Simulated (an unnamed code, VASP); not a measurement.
# Cross-check of GeF2 between VASP and the unnamed code, part 2 of 2

Aim: how closely do two programs agree when they are given the same cell, functional and k mesh? The cell is taken from a series of runs on this material, whose earlier steps may have relaxed, scaled, displaced or heated it; both programs get it as it stands.

VASP 6.6.1 and the unnamed code.

So far: The starting structure; the unnamed code: zone-centre phonons, PBE.

**3. VASP: zone-centre phonons, PBE**

Level of this step: PBE; plane waves and PAW (Ge_d, F) (VASP).

The same cell, functional and mesh now go to VASP, with its own data sets.

Lines of VASP's logs that name or quote its potential files are left out.

File INCAR:

```
SYSTEM = GeF2
PREC = Accurate
ENCUT = 600
EDIFF = 1E-08
NELM = 120
ISMEAR = 0
SIGMA = 0.01
LREAL = .FALSE.
ALGO = Normal
GGA = PE
NBANDS = 20
LORBIT = 11
LWAVE = .FALSE.
LCHARG = .FALSE.
ISIF = 2
IBRION = 8
LASPH = .TRUE.
GGA_COMPAT = .FALSE.
EFERMI = MIDGAP
NELMDL = -8
KPAR = 2
```

File POSCAR:

```
GeF2
1.0
    3.7728403663      0.0000000000      0.0000000000
   -1.8864201831      3.2673756016      0.0000000000
    0.0000000000      0.0000000000     27.6000000000
Ge F
1 2
Direct
    0.0000000000      0.0000000000      0.3623188406
    0.3333333333      0.6666666667      0.3932886331
    0.6666666667      0.3333333333      0.3313490481
```

File KPOINTS:

```
Automatic mesh
0
Gamma
9 9 1
0 0 0
```

PAW data sets: Ge_d and F (PBE family, release 64).

Run with:

```console
mpirun -np 2 vasp_std
```

Numbers of over 12 decimals in the logs are rounded to 6 here.

The log of the run:

```text
[banner, memory and clock lines left out]
running    2 mpi-ranks, on    1 nodes
 distrk:  each k-point on    1 cores,    2 groups
 distr:  one band on    1 cores,    1 groups

 POSCAR found type information on POSCAR GeF
 POSCAR found :  2 types and       3 ions
 LDA part: xc-table for (Slater+PW92), standard interpolation
 POSCAR, INCAR and KPOINTS ok, starting setup
 FFT: planning ... GRIDC
 FFT: planning ... GRID_SOFT
 FFT: planning ... GRID
 WAVECAR not read
 entering main loop
       N       E                     dE             d eps       ncg     rms          rms(c)
DAV:   1     0.277233418544E+03    0.27723E+03   -0.12762E+04   544   0.139E+03
DAV:   2     0.332541796302E+02   -0.24398E+03   -0.23514E+03   680   0.292E+02
DAV:   3    -0.142844262404E+02   -0.47539E+02   -0.47358E+02   644   0.152E+02
DAV:   4    -0.156477722583E+02   -0.13633E+01   -0.13598E+01   628   0.325E+01
DAV:   5    -0.156693280070E+02   -0.21556E-01   -0.21555E-01   580   0.405E+00
DAV:   6    -0.156701724591E+02   -0.84445E-03   -0.84445E-03   696   0.635E-01
DAV:   7    -0.156701837832E+02   -0.11324E-04   -0.11324E-04   620   0.662E-02
DAV:   8    -0.156701843061E+02   -0.52290E-06   -0.52294E-06   728   0.127E-02    0.796E+00
DAV:   9    -0.137027238574E+02    0.19675E+01   -0.10561E+01   620   0.330E+01    0.297E+00
DAV:  10    -0.136724392525E+02    0.30285E-01   -0.49444E-01   504   0.444E+00    0.173E+00
DAV:  11    -0.136441166218E+02    0.28323E-01   -0.12041E-01   532   0.345E+00    0.301E-01
DAV:  12    -0.136440025280E+02    0.11409E-03   -0.18714E-02   636   0.119E+00    0.120E-01
DAV:  13    -0.136449150987E+02   -0.91257E-03   -0.21566E-03   516   0.534E-01    0.377E-02
DAV:  14    -0.136448877000E+02    0.27399E-04   -0.28870E-04   652   0.178E-01    0.135E-02
[...]
DAV:  21    -0.136453909072E+02   -0.98337E-05   -0.24662E-07   584   0.329E-03    0.206E-04
DAV:  22    -0.136453942716E+02   -0.33643E-05   -0.51223E-08   532   0.112E-03    0.147E-04
DAV:  23    -0.136453957988E+02   -0.15272E-05   -0.19099E-08   520   0.735E-04    0.501E-05
DAV:  24    -0.136453964651E+02   -0.66636E-06   -0.78909E-09   504   0.754E-04    0.460E-05
DAV:  25    -0.136453965718E+02   -0.10669E-06   -0.52736E-10   504   0.363E-04    0.108E-05
DAV:  26    -0.136453965939E+02   -0.22069E-07    0.73710E-11   412   0.121E-04    0.987E-06
DAV:  27    -0.136453966056E+02   -0.11669E-07    0.98149E-11   408   0.155E-04    0.294E-06
DAV:  28    -0.136453966108E+02   -0.52082E-08    0.16778E-10   384   0.573E-05
   1 F= -.13645397E+02 E0= -.13645397E+02  d E =0.000000E+00
 Linear response reoptimize wavefunctions to high precision
DAV:   1    -0.136453966114E+02   -0.61846E-09    0.18380E-10   388   0.348E-05
DAV:   2    -0.136453966114E+02   -0.12733E-10    0.18423E-10   320   0.191E-05
 Linear response DOF=           4
 Linear response progress:
  Degree of freedom:   1/  4
       N       E                     dE             d eps       ncg     rms          rms(c)
RMM:   1    -0.186841241958E+00   -0.18684E+00    0.23706E+00  1235   0.325E+01
RMM:   2    -0.191740406230E+00   -0.48992E-02   -0.10556E-02  1845   0.729E-01    0.831E-02
RMM:   3    -0.191236102427E+00    0.50430E-03   -0.99145E-04  1897   0.239E-01    0.451E-02
RMM:   4    -0.190609732526E+00    0.62637E-03   -0.23510E-04  2004   0.136E-01    0.858E-03
RMM:   5    -0.190589031532E+00    0.20701E-04   -0.47579E-05  2134   0.551E-02    0.316E-03
RMM:   6    -0.190572683408E+00    0.16348E-04   -0.19233E-05  2123   0.282E-02    0.740E-04
RMM:   7    -0.190575969040E+00   -0.32856E-05   -0.24747E-05  2163   0.155E-02    0.359E-04
RMM:   8    -0.190577507171E+00   -0.15381E-05   -0.15704E-05  2170   0.894E-03    0.345E-04
RMM:   9    -0.190576625257E+00    0.88191E-06   -0.87253E-06  2198   0.553E-03    0.526E-04
RMM:  10    -0.190580752746E+00   -0.41275E-05   -0.44352E-06  2191   0.365E-03    0.320E-04
RMM:  11    -0.190581664619E+00   -0.91187E-06   -0.23811E-06  2218   0.240E-03    0.285E-04
RMM:  12    -0.190582642039E+00   -0.97742E-06   -0.26254E-06  2299   0.168E-03    0.243E-04
RMM:  13    -0.190583778757E+00   -0.11367E-05   -0.27672E-06  2245   0.119E-03    0.178E-04
RMM:  14    -0.190584899732E+00   -0.11210E-05   -0.19960E-06  2260   0.863E-04    0.105E-04
[...]
RMM:  19    -0.190586470155E+00   -0.21082E-08   -0.39978E-07  2207   0.167E-04    0.797E-06
RMM:  20    -0.190586459702E+00    0.10453E-07   -0.38556E-07  2097   0.123E-04    0.118E-05
RMM:  21    -0.190586539145E+00   -0.79443E-07   -0.26363E-07  2219   0.938E-05    0.694E-06
RMM:  22    -0.190586561127E+00   -0.21982E-07   -0.20779E-07  2212   0.686E-05    0.671E-06
RMM:  23    -0.190586575864E+00   -0.14736E-07   -0.13906E-07  2078   0.510E-05    0.635E-06
RMM:  24    -0.190586651477E+00   -0.75614E-07   -0.11853E-07  2336   0.410E-05    0.125E-06
RMM:  25    -0.190586681844E+00   -0.30367E-07   -0.83163E-08  2287   0.294E-05    0.700E-07
RMM:  26    -0.190586686648E+00   -0.48037E-08   -0.61367E-08  1841   0.214E-05    0.760E-07
 first order change of Fermi-energy  -0.41760E-05
 force on displaced ion       1 direction 1 :   3.383   0.000   0.000
 Linear response progress:
  Degree of freedom:   2/  4
       N       E                     dE             d eps       ncg     rms          rms(c)
RMM:   1    -0.207106372793E+00   -0.20711E+00    0.29941E+00   614   0.349E+01
RMM:   2    -0.213157897228E+00   -0.60515E-02   -0.12621E-02   888   0.739E-01    0.634E-02
RMM:   3    -0.212952354979E+00    0.20554E-03   -0.13860E-03   957   0.266E-01    0.585E-02
RMM:   4    -0.212875573011E+00    0.76782E-04   -0.19666E-04   982   0.114E-01    0.336E-02
RMM:   5    -0.212754596026E+00    0.12098E-03   -0.17220E-04   974   0.911E-02    0.941E-03
RMM:   6    -0.212811689031E+00   -0.57093E-04   -0.14700E-05  1001   0.250E-02    0.527E-03
RMM:   7    -0.212894188305E+00   -0.82499E-04   -0.71610E-06  1001   0.131E-02    0.194E-03
RMM:   8    -0.212914631774E+00   -0.20443E-04   -0.38264E-06  1002   0.786E-03    0.132E-03
RMM:   9    -0.212930102495E+00   -0.15471E-04   -0.40042E-06   973   0.588E-03    0.607E-04
RMM:  10    -0.212930597363E+00   -0.49487E-06   -0.14874E-06  1032   0.339E-03    0.432E-04
RMM:  11    -0.212929120940E+00    0.14764E-05   -0.43809E-07   988   0.150E-03    0.168E-04
RMM:  12    -0.212929055792E+00    0.65148E-07   -0.11280E-06  1022   0.759E-04    0.988E-05
RMM:  13    -0.212929381431E+00   -0.32564E-06   -0.12962E-07  1018   0.645E-04    0.472E-05
RMM:  14    -0.212929898787E+00   -0.51736E-06   -0.25311E-07  1016   0.267E-04    0.288E-05
RMM:  15    -0.212929988461E+00   -0.89675E-07   -0.12621E-06  1021   0.159E-04    0.157E-05
RMM:  16    -0.212929782451E+00    0.20601E-06   -0.62622E-07  1018   0.107E-04    0.613E-06
RMM:  17    -0.212929761396E+00    0.21055E-07   -0.34428E-07  1008   0.693E-05    0.360E-06
RMM:  18    -0.212929763483E+00   -0.20867E-08   -0.31537E-07   980   0.651E-05    0.109E-06
RMM:  19    -0.212929753347E+00    0.10136E-07   -0.19403E-07  1009   0.172E-05    0.615E-07
RMM:  20    -0.212929748807E+00    0.45397E-08   -0.10125E-07   973   0.113E-05    0.615E-07
RMM:  21    -0.212929744293E+00    0.45140E-08   -0.23743E-08   945   0.540E-06    0.320E-07
 first order change of Fermi-energy  -0.19700E-02
 force on displaced ion       1 direction 3 :   0.000  -0.000  -5.158
 Linear response progress:
  Degree of freedom:   3/  4
       N       E                     dE             d eps       ncg     rms          rms(c)
RMM:   1    -0.534991464367E+00   -0.53499E+00    0.69660E-01  3541   0.439E+00
RMM:   2    -0.530528227557E+00    0.44632E-02   -0.11308E-02  2888   0.782E-01    0.897E-02
RMM:   3    -0.531679371621E+00   -0.11511E-02   -0.70873E-04  2850   0.221E-01    0.490E-02
RMM:   4    -0.532880159827E+00   -0.12008E-02   -0.21436E-04  2787   0.122E-01    0.105E-02
RMM:   5    -0.533063299034E+00   -0.18314E-03   -0.33800E-05  3158   0.460E-02    0.468E-03
RMM:   6    -0.532960386084E+00    0.10291E-03   -0.57264E-06  3068   0.195E-02    0.104E-03
RMM:   7    -0.532980742802E+00   -0.20357E-04   -0.10149E-06  3081   0.816E-03    0.420E-04
RMM:   8    -0.532984166000E+00   -0.34232E-05   -0.24557E-07  3194   0.413E-03    0.103E-04
RMM:   9    -0.532985630987E+00   -0.14650E-05    0.29839E-07  3187   0.196E-03    0.423E-05
RMM:  10    -0.532985829538E+00   -0.19855E-06    0.32645E-07  3367   0.893E-04    0.191E-05
RMM:  11    -0.532986146473E+00   -0.31694E-06    0.12960E-07  3110   0.380E-04    0.128E-05
RMM:  12    -0.532986083257E+00    0.63216E-07    0.79994E-08  3415   0.166E-04    0.576E-06
RMM:  13    -0.532986062281E+00    0.20976E-07    0.32867E-08  3047   0.755E-05    0.247E-06
RMM:  14    -0.532986051997E+00    0.10284E-07    0.20870E-08  2955   0.391E-05    0.783E-07
RMM:  15    -0.532986046659E+00    0.53384E-08    0.39318E-09  2667   0.205E-05    0.663E-07
 first order change of Fermi-energy   0.14944E-04
 force on displaced ion       2 direction 1 :  -0.767   0.001   0.001
 Linear response progress:
  Degree of freedom:   4/  4
       N       E                     dE             d eps       ncg     rms          rms(c)
RMM:   1    -0.562890081683E+00   -0.56289E+00    0.57781E-01   989   0.418E+00
RMM:   2    -0.557180995867E+00    0.57091E-02   -0.11188E-02   899   0.689E-01    0.755E-02
RMM:   3    -0.558186157922E+00   -0.10052E-02   -0.54424E-04   884   0.154E-01    0.457E-02
RMM:   4    -0.558907649120E+00   -0.72149E-03   -0.16785E-04   904   0.858E-02    0.180E-02
RMM:   5    -0.559267853187E+00   -0.36020E-03   -0.42450E-05   910   0.424E-02    0.721E-03
RMM:   6    -0.559219771200E+00    0.48082E-04   -0.55557E-06   883   0.199E-02    0.288E-03
RMM:   7    -0.559172361769E+00    0.47409E-04   -0.28231E-06   982   0.114E-02    0.164E-03
RMM:   8    -0.559143812858E+00    0.28549E-04   -0.12298E-06   891   0.603E-03    0.953E-04
RMM:   9    -0.559144090560E+00   -0.27770E-06   -0.62555E-07   968   0.348E-03    0.593E-04
RMM:  10    -0.559139910847E+00    0.41797E-05   -0.75053E-07   921   0.321E-03    0.350E-04
RMM:  11    -0.559136256976E+00    0.36539E-05   -0.16452E-07   976   0.145E-03    0.209E-04
RMM:  12    -0.559132100204E+00    0.41568E-05   -0.17953E-07   993   0.123E-03    0.147E-04
RMM:  13    -0.559132239411E+00   -0.13921E-06   -0.43794E-08   925   0.721E-04    0.547E-05
RMM:  14    -0.559132704992E+00   -0.46558E-06   -0.41478E-07  1037   0.322E-04    0.399E-05
RMM:  15    -0.559131815804E+00    0.88919E-06   -0.44824E-07   997   0.239E-04    0.194E-05
RMM:  16    -0.559132033541E+00   -0.21774E-06   -0.44148E-08   934   0.951E-05    0.117E-05
RMM:  17    -0.559131979503E+00    0.54038E-07   -0.25155E-08  1010   0.103E-04    0.610E-06
RMM:  18    -0.559131971336E+00    0.81667E-08   -0.46765E-08   938   0.490E-05    0.300E-06
 first order change of Fermi-energy  -0.17291E+01
 force on displaced ion       2 direction 3 :   0.000  -0.000  -3.146
 Linear response finished
```

From OUTCAR (step 3):

```text
ion  position               nearest neighbor table
   1  0.000  0.000  0.362-   3 2.34   2 2.34   3 2.34   2 2.34   3 2.34   2 2.34
   2  0.333  0.667  0.393-   1 2.34   1 2.34   1 2.34
   3  0.667  0.333  0.331-   1 2.34   1 2.34   1 2.34

  LATTYP: Found a hexagonal cell.
 ALAT       =     3.7728403663
 C/A-ratio  =     7.3154433584

 Subroutine GETGRP returns: Found 12 space group operations
 (whereof  6 operations were pure point group operations)

The static configuration has the point symmetry C_3v.
 The point group associated with its full space group is D_3d.

 Found     12 irreducible k-points:

   k-points           NKPTS =     12   k-points in BZ     NKDIM =     12   number of bands    NBANDS=     20

   dimension x,y,z NGX =    30 NGY =   30 NGZ =  224
   dimension x,y,z NGXF=    60 NGYF=   60 NGZF=  448

   ENCUT  =  600.0 eV  44.10 Ry    6.64 a.u.   7.54  7.54 55.12*2*pi/ulx,y,z

   NELECT =      28.0000    total number of electrons

 k-points in reciprocal lattice and weights: Automatic mesh
   0.00000000  0.00000000  0.00000000       0.012
   0.11111111  0.00000000  0.00000000       0.074
   0.22222222  0.00000000  0.00000000       0.074
   0.33333333  0.00000000  0.00000000       0.074
   0.44444444  0.00000000  0.00000000       0.074
   0.11111111  0.11111111  0.00000000       0.074
   0.22222222  0.11111111  0.00000000       0.148
   0.33333333  0.11111111  0.00000000       0.148
   0.44444444  0.11111111  0.00000000       0.074
   0.22222222  0.22222222  0.00000000       0.074
   0.33333333  0.22222222  0.00000000       0.148
   0.33333333  0.33333333  0.00000000       0.025

 average (electrostatic) potential at core
       1 -84.3007       2 -83.5992       3 -83.5992

  Total       -1.8587842     -1.8587842     -0.0955208     -0.0000000      0.0000000      0.0000000
  in kB       -8.7531220     -8.7531220     -0.4498130     -0.0000000      0.0000000      0.0000000
  external PRESSURE =      -5.9853523 kB  Pullay stress =       0.0000000 kB

  energy-cutoff  :      600.00
  volume of cell :      340.23
      direct lattice vectors                 reciprocal lattice vectors
     3.772840366  0.000000000  0.000000000     0.265052296  0.153028014  0.000000000
    -1.886420183  3.267375602  0.000000000     0.000000000  0.306056028  0.000000000
     0.000000000  0.000000000 27.600000000     0.000000000  0.000000000  0.036231884

 POSITION                                       TOTAL-FORCE (eV/Angst)
 -----------------------------------------------------------------------------------
      0.00000      0.00000     10.00000         0.000000     -0.000000      0.000000
     -0.00000      2.17825     10.85477         0.000000      0.000000      0.004570
      1.88642      1.08913      9.14523        -0.000000     -0.000000     -0.004570
 -----------------------------------------------------------------------------------
    total drift:                                0.000000     -0.000000     -0.000117

 Eigenvectors and eigenvalues of the dynamical matrix
 ----------------------------------------------------

   1 f  =    7.132252 THz    44.813263 2PiTHz  237.906331 cm-1    29.496612 meV
             X         Y         Z           dx          dy          dz
      0.000000  0.000000 10.000000    -0.000000    0.000000   -0.584183
     -0.000000  2.178250 10.854766     0.000000    0.000000    0.573903
      1.886420  1.089125  9.145234    -0.000000   -0.000000    0.573903

   2 f  =    6.887234 THz    43.273765 2PiTHz  229.733385 cm-1    28.483297 meV
             X         Y         Z           dx          dy          dz
      0.000000  0.000000 10.000000    -0.000000    0.000000    0.000000
     -0.000000  2.178250 10.854766     0.000000   -0.000000    0.707107
      1.886420  1.089125  9.145234    -0.000000    0.000000   -0.707107

   3 f  =    6.475195 THz    40.684847 2PiTHz  215.989241 cm-1    26.779241 meV
             X         Y         Z           dx          dy          dz
      0.000000  0.000000 10.000000     0.000000   -0.000000    0.000000
     -0.000000  2.178250 10.854766     0.635779    0.309491   -0.000000
      1.886420  1.089125  9.145234    -0.635779   -0.309491    0.000000

   4 f  =    6.475195 THz    40.684847 2PiTHz  215.989241 cm-1    26.779241 meV
             X         Y         Z           dx          dy          dz
      0.000000  0.000000 10.000000    -0.000000   -0.000000   -0.000000
     -0.000000  2.178250 10.854766    -0.309491    0.635779    0.000000
      1.886420  1.089125  9.145234     0.309491   -0.635779   -0.000000

   5 f  =    0.026306 THz     0.165287 2PiTHz    0.877481 cm-1     0.108794 meV
             X         Y         Z           dx          dy          dz
      0.000000  0.000000 10.000000    -0.732081   -0.353323   -0.000000
     -0.000000  2.178250 10.854766    -0.370900   -0.179006   -0.000000
      1.886420  1.089125  9.145234    -0.370900   -0.179006   -0.000000

   6 f  =    0.026306 THz     0.165287 2PiTHz    0.877481 cm-1     0.108794 meV
             X         Y         Z           dx          dy          dz
      0.000000  0.000000 10.000000    -0.353323    0.732081    0.000000
     -0.000000  2.178250 10.854766    -0.179006    0.370900    0.000000
      1.886420  1.089125  9.145234    -0.179006    0.370900    0.000000

   7 f/i=    0.016952 THz     0.106512 2PiTHz    0.565457 cm-1     0.070108 meV
             X         Y         Z           dx          dy          dz
      0.000000  0.000000 10.000000    -0.000000    0.000000   -0.811622
     -0.000000  2.178250 10.854766    -0.000000    0.000000   -0.413080
      1.886420  1.089125  9.145234    -0.000000    0.000000   -0.413080

   8 f/i=    5.794084 THz    36.405306 2PiTHz  193.269852 cm-1    23.962397 meV
             X         Y         Z           dx          dy          dz
      0.000000  0.000000 10.000000     0.254918   -0.523676   -0.000000
     -0.000000  2.178250 10.854766    -0.251579    0.516815   -0.000000
      1.886420  1.089125  9.145234    -0.251579    0.516815   -0.000000

   9 f/i=    5.794084 THz    36.405306 2PiTHz  193.269852 cm-1    23.962397 meV
             X         Y         Z           dx          dy          dz
      0.000000  0.000000 10.000000    -0.523676   -0.254918    0.000000
     -0.000000  2.178250 10.854766     0.516815    0.251579   -0.000000
      1.886420  1.089125  9.145234     0.516815    0.251579   -0.000000

 ELASTIC MODULI CONTR FROM IONIC RELAXATION (kBar)
 Direction    XX          YY          ZZ          XY          YZ          ZX
 --------------------------------------------------------------------------------
 XX         -54.4928    -50.0253    -37.5335     -0.0000     -6.1411     -0.0000
 YY         -50.0253    -54.4928    -37.5335     -0.0000      6.1411      0.0000
 ZZ         -37.5335    -37.5335    -26.9574     -0.0000      0.0000     -0.0000
 XY          -0.0000     -0.0000     -0.0000     -2.2337      0.0000     -8.2611
 YZ          -6.1411      6.1411      0.0000      0.0000    -16.8832     -0.0000
 ZX          -0.0000      0.0000     -0.0000     -8.2611     -0.0000    -30.5522
 --------------------------------------------------------------------------------
```

**4. Comparison**

Known differences besides the potentials themselves: fixed occupations in the unnamed code, narrow Gaussian smearing in VASP; the unnamed code cuts the interaction across the vacuum, VASP repeats the sheet without a dipole correction; the cutoff is 420 eV in the unnamed code and 600 eV in VASP. Total energies have different zeros and are not compared.

The two programs side by side:

```csv
quantity,unnamed code,VASP,difference
"optical mode 1 to 2 (imaginary, printed as negative) (cm⁻¹)",-199.0,-193.3,-5.8
optical mode 3 to 4 (cm⁻¹),212.6,216.0,-1.56 %
optical mode 5 (cm⁻¹),229.8,229.7,+0.01 %
optical mode 6 (cm⁻¹),242.5,237.9,+1.93 %
```

Modes are paired by rising frequency, not by their patterns, so a pair may set unlike modes beside each other; they are those without the splitting of longitudinal modes. Where the cell holds vacuum, a pressure given here is an average over it and none of the material.

**5. Outcome**

```json
{
 "r.m.s. difference of the optical zone-centre modes, each program's sorted by frequency (zone-centre phonons, PBE)": "4.3 cm⁻¹",
 "difference in optical mode 6 (zone-centre phonons, PBE)": "+1.9 %"
}
```

**Reading.** The r.m.s. difference of the optical zone-centre modes, each program's sorted by frequency is 4.3 cm⁻¹ (zone-centre phonons, PBE). Among the rows given in per cent, the largest difference of the zone-centre phonons, PBE pair is in optical mode 6, +1.9 %. How closely two codes agree says nothing of how well the functional describes the real material.

[Lines on the potential files, build, host, timing and source positions are cut from VASP's logs without a mark.]

[Logs are printed without paths, hosts, clocks, repeated set-up lines and the standing remarks that a program may print on its own settings, such as how far it seeks lower states.]

[Hosts, paths, dates, database ids (printed as entryN), source tags and the programs' standing remarks are cut or masked in the printed files.]

[VASP runs that did not converge can be left out without a line of their own.]
